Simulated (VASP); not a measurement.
# BeS in VASP: how settings move the PBE single point

Aim: see what changed inputs do to the PBE single point of BeS (rocksalt), under +3.0 % biaxial strain in x and y, free along z. This is a trial cell built on a prototype, not taken from a measured structure, and it needn't be the compound's ground state.

Program: VASP 6.6.1. PAW datasets, plane waves. Values at 0 K without nuclear motion; spin polarisation is off, and the phase may be a hypothetical one.

## 1. Starting point

The cell comes from an earlier relaxation with r2SCAN in another program, then strained, with the atoms relaxed again.

It is tetragonal, I4/mmm (No. 139); a = 3.375 Å, c = 4.515 Å in the conventional setting, 12.86 Å³ an atom. Be has 6 S at 2.26–2.39 Å; S has 6 Be at 2.26–2.39 Å.

Coordinates:

```xyz
2
Lattice="0.0000 2.3868 2.2576 2.3868 0.0000 2.2576 2.3868 2.3868 0.0000" Properties=species:S:1:pos:R:3 pbc="T T T"
Be    0.0000    0.0000    0.0000
S     2.3868    2.3868    2.2576
```

## 2. Baseline

File INCAR:

```
ENCUT = 520.000000
SIGMA = 0.020000
EDIFF = 1.00e-07
GGA = PE
PREC = Accurate
IBRION = -1
ISIF = 2
ISMEAR = -1
NBANDS = 11
NELM = 120
NSW = 0
LASPH = .TRUE.
LCHARG = .FALSE.
LWAVE = .FALSE.
LREAL = .FALSE.
```

File KPOINTS:

```
KPOINTS created by Atomic Simulation Environment
0
Gamma
10 10 10
0 0 0
```

File POSCAR:

```
Be S
 1.0000000000000000
     0.0000000000000000    2.3868161129000001    2.2575659388000000
     2.3868161129000001    0.0000000000000000    2.2575659388000000
     2.3868161129000001    2.3868161129000001    0.0000000000000000
 Be  S
   1   1
Cartesian
  0.0000000000000000  0.0000000000000000  0.0000000000000000
  2.3868161129000001  2.3868161129000001  2.2575659388000000
```

A file KPOINTS_OPT adds named points for the levels; it doesn't enter the self-consistent loop.

Potentials: the recommended PBE PAW datasets, 8 valence electrons.

Command:

```sh
mpirun -np 1 vasp_std
```

The closing lines of the self-consistent loop in OSZICAR:

```text
DAV:  11    -0.887008622973E+01    0.35068E-07   -0.48994E-06  2749   0.108E-02    0.437E-03
DAV:  12    -0.887008637712E+01   -0.14738E-06   -0.16242E-07  2555   0.295E-03    0.638E-04
DAV:  13    -0.887008635302E+01    0.24091E-07   -0.37835E-09  1485   0.423E-04
   1 F= -.88700864E+01 E0= -.88700864E+01  d E =-.900531E-09
```

Wall time 18 s (1 MPI rank of Intel Xeon Platinum 8488C, shared host); peak memory 0.17 GiB.

Values of the reference: energy (σ→0) -8.8701 eV, pressure -3.16 GPa, gap on the mesh 0.59 eV.

## 3. Try 1

INCAR: that of step 2 with these lines changed.

```diff
@@ -15 +15,2 @@
 LREAL = .FALSE.
+BMIX = 0.5
```

KPOINTS is that of step 2.

POSCAR is that of step 2.

Command:

```sh
mpirun -np 1 vasp_std
```

Printed to the terminal (iteration lines stand in OSZICAR):

```text
POSCAR found type information on POSCAR BeS
 POSCAR found :  2 types and       2 ions
 LDA part: xc-table for (Slater+PW92), standard interpolation
 POSCAR, INCAR and KPOINTS ok, starting setup
 FFT: planning ... GRIDC
 FFT: planning ... GRID_SOFT
 FFT: planning ... GRID
 WAVECAR not read
 entering main loop
```

OSZICAR:

```text
N       E                     dE             d eps       ncg     rms          rms(c)
DAV:   1     0.201224685522E+02    0.20122E+02   -0.39325E+03  2244   0.627E+02
DAV:   2    -0.777293831573E+01   -0.27895E+02   -0.26477E+02  2973   0.113E+02
DAV:   3    -0.895036893211E+01   -0.11774E+01   -0.11743E+01  2873   0.226E+01
DAV:   4    -0.895686915558E+01   -0.65002E-02   -0.64985E-02  2794   0.196E+00
DAV:   5    -0.895691125632E+01   -0.42101E-04   -0.42100E-04  2933   0.151E-01    0.609E+00
DAV:   6    -0.886744322575E+01    0.89468E-01   -0.27293E-01  2637   0.213E+00    0.417E+00
DAV:   7    -0.886907185311E+01   -0.16286E-02   -0.39641E-02  3107   0.104E+00    0.200E+00
DAV:   8    -0.887012113168E+01   -0.10493E-02   -0.50612E-03  2592   0.380E-01    0.446E-01
DAV:   9    -0.887007970356E+01    0.41428E-04   -0.21752E-04  2622   0.888E-02    0.506E-02
DAV:  10    -0.887008632230E+01   -0.66187E-05   -0.19330E-05  2799   0.252E-02    0.545E-03
DAV:  11    -0.887008623828E+01    0.84018E-07   -0.26495E-06  2746   0.818E-03    0.651E-03
DAV:  12    -0.887008634490E+01   -0.10663E-06   -0.84844E-08  2047   0.228E-03    0.243E-04
DAV:  13    -0.887008634725E+01   -0.23493E-08   -0.39176E-09  1449   0.491E-04
   1 F= -.88700863E+01 E0= -.88700863E+01  d E =-.900648E-09
```

From OUTCAR:

```text
k-points           NKPTS =    102   k-points in BZ     NKDIM =    102   number of bands    NBANDS=     11

   NELECT =       8.0000    total number of electrons

   dimension x,y,z NGX =    24 NGY =   24 NGZ =   28
   dimension x,y,z NGXF=    48 NGYF=   48 NGZF=   56

  energy-cutoff  :      520.00
  volume of cell :       25.72
      direct lattice vectors                 reciprocal lattice vectors
     0.000000000  2.386816113  2.257565939    -0.209484089  0.209484089  0.221477473
     2.386816113  0.000000000  2.257565939     0.209484089 -0.209484089  0.221477473
     2.386816113  2.386816113  0.000000000     0.209484089  0.209484089 -0.221477473

 k-points in reciprocal lattice and weights: KPOINTS created by Atomic Simulation Env
   0.00000000  0.00000000  0.00000000       0.001
   0.10000000 -0.00000000  0.00000000       0.008
   0.20000000 -0.00000000  0.00000000       0.008
   0.30000000 -0.00000000  0.00000000       0.008
   0.40000000 -0.00000000  0.00000000       0.008
   0.50000000 -0.00000000  0.00000000       0.004
   0.10000000  0.10000000  0.00000000       0.002
   0.20000000  0.10000000  0.00000000       0.008
[... 94 more k-points ...]

 E-fermi :   6.5491

 k-point     1 :       0.0000    0.0000    0.0000
  band No.  band energies     occupation
      1      -8.6218      2.00000
      2       5.4370      2.00000
      3       6.1252      2.00000
      4       6.1252      2.00000
      5      11.1251      0.00000
      6      14.8692      0.00000
      7      14.8692      0.00000
      8      15.0023      0.00000
      9      15.0023      0.00000
     10      15.5218      0.00000
     11      16.9424      0.00000

 k-point     2 :       0.1000   -0.0000    0.0000
  band No.  band energies     occupation
      1      -8.4798      2.00000
      2       4.8664      2.00000
      3       5.7906      2.00000
      4       6.0471      2.00000
      5      11.5605      0.00000
      6      13.7791      0.00000
      7      14.1217      0.00000
      8      14.9195      0.00000
      9      15.4296      0.00000
     10      15.8448      0.00000
     11      16.3768      0.00000

 k-point     3 :       0.2000   -0.0000    0.0000
  band No.  band energies     occupation
      1      -8.0698      2.00000
      2       3.1379      2.00000
      3       5.7056      2.00000
      4       5.8696      2.00000
      5      11.4558      0.00000
      6      12.2579      0.00000
      7      13.0084      0.00000
      8      15.1099      0.00000
      9      16.6043      0.00000
     10      16.6868      0.00000
     11      16.7175      0.00000

 k-point     4 :       0.3000   -0.0000    0.0000
  band No.  band energies     occupation
      1      -7.4534      2.00000
      2       1.2853      2.00000
      3       5.6956      2.00000
      4       5.7314      2.00000
      5      10.7279      0.00000
      6      11.0407      0.00000
      7      11.8066      0.00000
      8      15.8580      0.00000
      9      17.7667      0.00000
     10      18.2589      0.00000
     11      18.3764      0.00000

[... the tables of k-points 5 to 102 left out ...]

  Total       -0.7578076     -0.7578076     -0.0053018      0.0000000     -0.0000000      0.0000000
  in kB      -47.2020818    -47.2020818     -0.3302394      0.0000000     -0.0000000      0.0000000
  external PRESSURE =     -31.5781344 kB  Pullay stress =       0.0000000 kB

 POSITION                                       TOTAL-FORCE (eV/Angst)
 -----------------------------------------------------------------------------------
      0.00000      0.00000      0.00000         0.000000     -0.000000      0.000000
      2.38682      2.38682      2.25757        -0.000000      0.000000      0.000000
 -----------------------------------------------------------------------------------
    total drift:                               -0.000000     -0.000000      0.000000

  FREE ENERGIE OF THE ION-ELECTRON SYSTEM (eV)
  ---------------------------------------------------
  free  energy   TOTEN  =        -8.8700863473 eV

  energy  without entropy=       -8.8700863464  energy(sigma->0) =       -8.87008635
```

It took 14 s on 1 MPI rank of Intel Xeon Platinum 8488C, shared host; peak memory 0.15 GiB.

Changed: BMIX = 0.5. VASP runs to the end. Against the reference the energy moves by less than 0.1 meV/atom. The route differs and the result agrees.

## 4. Try 2

INCAR: that of step 2 with these lines changed.

```diff
@@ -14,2 +14,3 @@
 LWAVE = .FALSE.
-LREAL = .FALSE.
+ISYM = -1
+LREAL = Auto
```

File KPOINTS:

```
KPOINTS created by Atomic Simulation Environment
0
Gamma
4 4 4
0 0 0
```

POSCAR is that of step 2.

Command:

```sh
mpirun -np 1 vasp_std
```

Standard output, without the iteration lines:

```text
POSCAR found type information on POSCAR BeS
 POSCAR found :  2 types and       2 ions
 -----------------------------------------------------------------------------
|                                                                             |
|                                                                             |
|     You have a (more or less) 'small supercell' and for smaller cells       |
|     it is recommended to use the reciprocal-space projection scheme!        |
|     The real-space optimization is not efficient for small cells and it     |
|     is also less accurate ...                                               |
|     Therefore, set LREAL=.FALSE. in the INCAR file.                         |
|                                                                             |
 -----------------------------------------------------------------------------

 LDA part: xc-table for (Slater+PW92), standard interpolation
 POSCAR, INCAR and KPOINTS ok, starting setup
 FFT: planning ... GRIDC
 FFT: planning ... GRID_SOFT
 FFT: planning ... GRID
 WAVECAR not read
 entering main loop
```

OSZICAR:

```text
N       E                     dE             d eps       ncg     rms          rms(c)
DAV:   1     0.194916759843E+02    0.19492E+02   -0.39182E+03  1408   0.632E+02
DAV:   2    -0.766138500624E+01   -0.27153E+02   -0.25689E+02  1844   0.112E+02
DAV:   3    -0.883105461549E+01   -0.11697E+01   -0.11664E+01  1804   0.227E+01
DAV:   4    -0.883745006576E+01   -0.63955E-02   -0.63944E-02  1694   0.201E+00
DAV:   5    -0.883749304842E+01   -0.42983E-04   -0.42981E-04  1797   0.161E-01    0.578E+00
DAV:   6    -0.873138343816E+01    0.10611E+00   -0.25581E-01  1637   0.210E+00    0.398E+00
DAV:   7    -0.872864549953E+01    0.27379E-02   -0.81315E-02  1738   0.136E+00    0.181E+00
DAV:   8    -0.873004991044E+01   -0.14044E-02   -0.70433E-03  1606   0.433E-01    0.419E-01
DAV:   9    -0.873000659051E+01    0.43320E-04   -0.25091E-04  1636   0.934E-02    0.769E-02
DAV:  10    -0.873002120629E+01   -0.14616E-04   -0.36122E-05  1675   0.325E-02    0.145E-02
DAV:  11    -0.873002140342E+01   -0.19712E-06   -0.72096E-06  1693   0.134E-02    0.222E-03
DAV:  12    -0.873002153846E+01   -0.13504E-06   -0.23225E-07  1747   0.343E-03    0.382E-04
DAV:  13    -0.873002153893E+01   -0.47368E-09   -0.40495E-09   857   0.455E-04
   1 F= -.87300215E+01 E0= -.87300215E+01  d E =-.222062E-08
```

From OUTCAR:

```text
k-points           NKPTS =     64   k-points in BZ     NKDIM =     64   number of bands    NBANDS=     11

   NELECT =       8.0000    total number of electrons

   dimension x,y,z NGX =    24 NGY =   24 NGZ =   28
   dimension x,y,z NGXF=    48 NGYF=   48 NGZF=   56

  energy-cutoff  :      520.00
  volume of cell :       25.72
      direct lattice vectors                 reciprocal lattice vectors
     0.000000000  2.386816113  2.257565939    -0.209484089  0.209484089  0.221477473
     2.386816113  0.000000000  2.257565939     0.209484089 -0.209484089  0.221477473
     2.386816113  2.386816113  0.000000000     0.209484089  0.209484089 -0.221477473

 k-points in reciprocal lattice and weights: KPOINTS created by Atomic Simulation Env
   0.00000000  0.00000000  0.00000000       0.016
   0.25000000 -0.00000000  0.00000000       0.016
   0.50000000 -0.00000000  0.00000000       0.016
  -0.25000000  0.00000000  0.00000000       0.016
  -0.00000000  0.25000000  0.00000000       0.016
   0.25000000  0.25000000  0.00000000       0.016
   0.50000000  0.25000000  0.00000000       0.016
  -0.25000000  0.25000000  0.00000000       0.016
[... 56 more k-points ...]

 E-fermi :   6.5088

 k-point     1 :       0.0000    0.0000    0.0000
  band No.  band energies     occupation
      1      -8.5795      2.00000
      2       5.4788      2.00000
      3       6.1732      2.00000
      4       6.1732      2.00000
      5      11.1558      0.00000
      6      14.8896      0.00000
      7      14.8896      0.00000
      8      14.9958      0.00000
      9      14.9958      0.00000
     10      15.5408      0.00000
     11      16.9417      0.00000

 k-point     2 :       0.2500   -0.0000    0.0000
  band No.  band energies     occupation
      1      -7.7356      2.00000
      2       2.2234      2.00000
      3       5.7565      2.00000
      4       5.8252      2.00000
      5      11.1214      0.00000
      6      11.6016      0.00000
      7      12.3761      0.00000
      8      15.5787      0.00000
      9      17.1009      0.00000
     10      17.4363      0.00000
     11      17.4482      0.00000

 k-point     3 :       0.5000   -0.0000    0.0000
  band No.  band energies     occupation
      1      -6.4297      2.00000
      2      -0.7569      2.00000
      3       5.6035      2.00000
      4       5.8888      2.00000
      5       9.8933      0.00000
      6       9.9922      0.00000
      7      10.7829      0.00000
      8      16.1458      0.00000
      9      21.2343      0.00000
     10      21.6690      0.00000
     11      21.9659      0.00000

 k-point     4 :      -0.2500    0.0000    0.0000
  band No.  band energies     occupation
      1      -7.7356      2.00000
      2       2.2234      2.00000
      3       5.7565      2.00000
      4       5.8252      2.00000
      5      11.1214      0.00000
      6      11.6016      0.00000
      7      12.3761      0.00000
      8      15.5787      0.00000
      9      17.1009      0.00000
     10      17.4363      0.00000
     11      17.4482      0.00000

[... the tables of k-points 5 to 64 left out ...]

  Total       -0.5250119     -0.5250120      0.1705568     -0.0002267     -0.0010682     -0.0010681
  in kB      -32.7017781    -32.7017870     10.6235916     -0.0141202     -0.0665335     -0.0665319
  external PRESSURE =     -18.2599912 kB  Pullay stress =       0.0000000 kB

 POSITION                                       TOTAL-FORCE (eV/Angst)
 -----------------------------------------------------------------------------------
      0.00000      0.00000      0.00000        -0.000000      0.000000     -0.000000
      2.38682      2.38682      2.25757         0.000000     -0.000000      0.000000
 -----------------------------------------------------------------------------------
    total drift:                                0.000000     -0.000000      0.000000

  FREE ENERGIE OF THE ION-ELECTRON SYSTEM (eV)
  ---------------------------------------------------
  free  energy   TOTEN  =        -8.7300215389 eV

  energy  without entropy=       -8.7300215367  energy(sigma->0) =       -8.73002154
```

Wall time 19 s (1 MPI rank of Intel Xeon Platinum 8488C, shared host); peak memory 0.14 GiB.

Changed: ISYM = -1, LREAL = Auto, mesh 4×4×4. The run ends normally. Against the reference the energy moves by +70.0 meV/atom; the pressure goes from -3.2 to -1.8 GPa, the gap on the mesh goes from 0.59 to 0.66 eV. These settings are too coarse to quote the result as the crystal's.

[end of part 1 of 2]
